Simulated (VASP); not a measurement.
```xyz
8
Lattice="8.6968 0.0000 0.0000 -4.3484 7.5317 0.0000 0.0000 0.0000 29.3237" Properties=species:S:1:pos:R:3 pbc="T T T"
Cs     4.3484     2.5106     8.4486
Cs     0.0000     5.0211    10.2238
Cs     0.0000     0.0000    11.9990
Cs     4.3484     2.5106    13.7743
Cs     0.0000     5.0211    15.5495
Cs     0.0000     0.0000    17.3247
Cs     4.3484     2.5106    19.0999
Cs     0.0000     5.0211    20.8752
```

Level of theory: PBE GGA, VASP's PBE PAW potentials (set 64) (plane waves; VASP). Numerical set-up: PREC = Normal, 400 eV cut-off, 4×4×1 Γ-centred mesh, first-order Methfessel-Paxton smearing of 0.10 eV, potentials Cs_sv.

Unless said otherwise, spin-orbit coupling is left out, though it shifts the bands of the heavy elements here.

Question: What does the run give for the energy per atom (σ→0), band gap (on the k-mesh) with the smallest direct gap where there is one?

Answer: 
The band gap (on the k-mesh) comes out as none (metal, semimetal or under 0.01 eV) and the energy per atom (σ→0) is -0.766 eV/atom.

Only differences to runs with the same potentials and settings are physical.

The cell is a thin slab with vacuum, built from Cs (bcc): (111) face.
